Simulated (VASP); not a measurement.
Method: PBEsol GGA, VASP's PBE PAW potentials (set 64) (plane waves; VASP).

A VASP calculation is set up with these files.

**POSCAR**
```
Cd2TeS
1
    4.3442927444     0.0000000000     0.0000000000
   -2.1721463722     3.7622675332     0.0000000000
    0.0000000000    -0.0000000000     7.1358558580
Cd Te S
2 1 1
Direct
  0.6666670000   0.3333330000   0.4722927816
  0.0000000000   1.0000000000   0.0249775647
  0.0000000000   1.0000000000   0.6312184963
  0.6666670000   0.3333330000   0.1195111574
```

INCAR:
```
SYSTEM = Cd2TeS
PREC = Accurate
ENCUT = 400
EDIFF = 1E-7
NELM = 100
ALGO = Normal
LREAL = .FALSE.
LASPH = .TRUE.
ISMEAR = -5
GGA = PS
LMAXMIX = 4
LWAVE = .FALSE.
LCHARG = .TRUE.
LORBIT = 11
NEDOS = 601
ISIF = 2
LEFG = .TRUE.
```

### KPOINTS
```
Automatic
0
G
 9 9 5
0 0 0
```

POTCAR, in this order: Cd Te S (PBE.64 set). Program: vasp_std.

What VASP printed:

File OSZICAR:
```
       N       E                     dE             d eps       ncg     rms          rms(c)
DAV:   1     0.203251556914E+03    0.20325E+03   -0.14976E+04  2200   0.119E+03
DAV:   2    -0.251456258234E+01   -0.20577E+03   -0.20233E+03  2496   0.314E+02
DAV:   3    -0.127784633481E+02   -0.10264E+02   -0.10229E+02  2644   0.720E+01
DAV:   4    -0.128977174886E+02   -0.11925E+00   -0.11923E+00  2862   0.715E+00
DAV:   5    -0.128990581125E+02   -0.13406E-02   -0.13406E-02  2710   0.680E-01    0.964E+00
DAV:   6    -0.121397606420E+02    0.75930E+00   -0.19037E+00  2804   0.151E+01    0.760E+00
DAV:   7    -0.121095018588E+02    0.30259E-01   -0.58743E-01  2464   0.474E+00    0.317E+00
DAV:   8    -0.121027165236E+02    0.67853E-02   -0.90102E-02  2950   0.318E+00    0.495E-01
DAV:   9    -0.121016888539E+02    0.10277E-02   -0.15626E-02  2660   0.136E+00    0.252E-01
DAV:  10    -0.121018586759E+02   -0.16982E-03   -0.23002E-03  2606   0.357E-01    0.117E-01
DAV:  11    -0.121018413245E+02    0.17351E-04   -0.16930E-04  2668   0.123E-01    0.639E-02
DAV:  12    -0.121018721428E+02   -0.30818E-04   -0.31792E-04  2822   0.953E-02    0.453E-02
DAV:  13    -0.121018664815E+02    0.56613E-05   -0.21482E-04  2666   0.958E-02    0.339E-02
DAV:  14    -0.121018675958E+02   -0.11143E-05   -0.13651E-05  2386   0.365E-02    0.178E-02
DAV:  15    -0.121018672093E+02    0.38647E-06   -0.31595E-05  2644   0.239E-02    0.426E-02
DAV:  16    -0.121018661290E+02    0.10803E-05   -0.17855E-05  2694   0.177E-02    0.183E-02
DAV:  17    -0.121018657173E+02    0.41175E-06   -0.88069E-07  2442   0.131E-02    0.105E-02
DAV:  18    -0.121018659199E+02   -0.20261E-06   -0.67345E-07  1994   0.386E-03    0.156E-02
DAV:  19    -0.121018673933E+02   -0.14734E-05   -0.22727E-05  2238   0.762E-03    0.404E-02
DAV:  20    -0.121018663246E+02    0.10686E-05   -0.83815E-08  1730   0.516E-03    0.391E-02
DAV:  21    -0.121018665854E+02   -0.26072E-06   -0.26913E-05  2260   0.887E-03    0.177E-02
DAV:  22    -0.121018658429E+02    0.74252E-06   -0.19488E-07  1974   0.733E-03    0.154E-02
DAV:  23    -0.121018661176E+02   -0.27476E-06   -0.50462E-06  1622   0.248E-03    0.389E-02
DAV:  24    -0.121018662641E+02   -0.14652E-06   -0.17175E-05  1848   0.660E-03    0.169E-02
DAV:  25    -0.121018657557E+02    0.50844E-06   -0.11660E-07  1754   0.502E-03    0.125E-02
DAV:  26    -0.121018659035E+02   -0.14777E-06   -0.20034E-06  1130   0.918E-04    0.387E-02
DAV:  27    -0.121018662422E+02   -0.33875E-06   -0.16532E-05  1760   0.547E-03    0.168E-02
DAV:  28    -0.121018658502E+02    0.39199E-06   -0.51968E-08  1610   0.411E-03    0.154E-02
DAV:  29    -0.121018658116E+02    0.38646E-07   -0.77676E-09  1106   0.521E-04
   1 F= -.12101866E+02 E0= -.12101866E+02  d E =0.000000E+00
```

**OUTCAR**
```
------------------------ aborting loop because EDIFF is reached ----------------------------------------
  FORCE on cell =-STRESS in cart. coord.  units (eV):
  Direction    XX          YY          ZZ          XY          YZ          ZX
  --------------------------------------------------------------------------------------
  Total       -0.0072975     -0.0072975     -0.0136851     -0.0000000     -0.0000000      0.0000000
  in kB       -0.1002461     -0.1002461     -0.1879938     -0.0000000     -0.0000000      0.0000000
  external PRESSURE =      -0.1294953 kB  Pullay stress =       0.0000000 kB
  volume of cell :      116.63
      direct lattice vectors                 reciprocal lattice vectors
     4.344292744  0.000000000  0.000000000     0.230187066  0.132898577  0.000000000
    -2.172146372  3.762267533  0.000000000     0.000000000  0.265797153  0.000000000
     0.000000000  0.000000000  7.135855858     0.000000000  0.000000000  0.140137360
 POSITION                                       TOTAL-FORCE (eV/Angst)
 -----------------------------------------------------------------------------------
      2.17215      1.25409      3.37021         0.000000     -0.000000      0.003360
      0.00000      0.00000      0.17824         0.000000     -0.000000     -0.007187
      0.00000      0.00000      4.50428        -0.000000     -0.000000     -0.003150
      2.17215      1.25409      0.85281         0.000000      0.000000      0.006977
 -----------------------------------------------------------------------------------
    total drift:                               -0.001986      0.001144     -0.001903
  FREE ENERGIE OF THE ION-ELECTRON SYSTEM (eV)
  ---------------------------------------------------
  free  energy   TOTEN  =       -12.1018658116 eV

  energy  without entropy=      -12.1018658116  energy(sigma->0) =      -12.10186581

 total charge

# of ion       s       p       d       tot
------------------------------------------
    1        0.472   0.355   9.531  10.358
    2        0.427   0.286   9.550  10.263
    3        1.351   2.078   0.024   3.453
    4        1.323   2.340   0.000   3.664
--------------------------------------------------
tot          3.574   5.059  19.105  27.738

 Electric field gradients after diagonalization (V/A^2)
 (convention: |V_zz| > |V_xx| > |V_yy|)
----------------------------------------------------------------------
 ion       V_xx      V_yy      V_zz     asymmetry (V_yy - V_xx)/ V_zz
----------------------------------------------------------------------
   1       8.755     8.750   -17.505       0.000
   2      -5.162    -5.155    10.317       0.001
   3     -55.391   -55.390   110.780       0.000
   4      10.116    10.116   -20.231       0.000
```
(Selected blocks of OUTCAR.)

**OUTCAR**
```
 val. band max:        2.3311292556   @ k =   0.0000   0.0000   0.0000

 cond. band min:       2.3311732050   @ k =   0.0000   0.0000   0.0000


 Fermi energy:         2.3314774348

 k-point     1 :       0.0000    0.0000    0.0000
  band No.  band energies     occupation
      1     -10.6049      2.00000
      2      -8.9367      2.00000
      3      -6.2663      2.00000
      4      -6.2663      2.00000
      5      -6.1957      2.00000
      6      -6.0126      2.00000
      7      -6.0126      2.00000
      8      -5.9396      2.00000
      9      -5.9396      2.00000
     10      -5.7478      2.00000
     11      -5.7478      2.00000
     12      -5.5015      2.00000
     13      -2.6893      2.00000
     14       0.6304      2.00000
     15       0.6304      2.00000
     16       1.5885      2.00000
     17       2.3311      2.00000
     18       2.3311      2.00000
     19       2.3312      0.00000
     20       4.4478      0.00000
     21       7.2386      0.00000
     22       7.2386      0.00000

 k-point     2 :       0.1111    0.0000    0.0000
  band No.  band energies     occupation
      1     -10.5770      2.00000
      2      -8.8984      2.00000
      3      -6.2490      2.00000
      4      -6.2466      2.00000
      5      -6.1818      2.00000
      6      -6.0020      2.00000
      7      -5.9988      2.00000
      8      -5.9417      2.00000
      9      -5.9369      2.00000
     10      -5.7617      2.00000
     11      -5.7464      2.00000
     12      -5.4713      2.00000
     13      -2.6097      2.00000
     14       0.0844      2.00000
     15       0.5021      2.00000
     16       1.3971      2.00000
     17       1.5765      2.00000
     18       2.1977      2.00000
     19       3.0099     -0.00000
     20       5.0190      0.00000
     21       6.8669      0.00000
     22       7.4234      0.00000

 k-point     3 :       0.2222    0.0000    0.0000
  band No.  band energies     occupation
      1     -10.5062      2.00000
...
```

The filled and empty bands all but touch at Γ here. PBEsol underestimates the gaps of semiconductors, so this doesn't show that the real crystal would lack a gap. Unless said otherwise, spin-orbit coupling is left out, though it shifts the bands of the heavy elements here.

The structure comes from a computed database's Cd2TeS entry (P3m1); how it stands against other phases isn't given here. It was relaxed first, which changed the volume by -6 %.
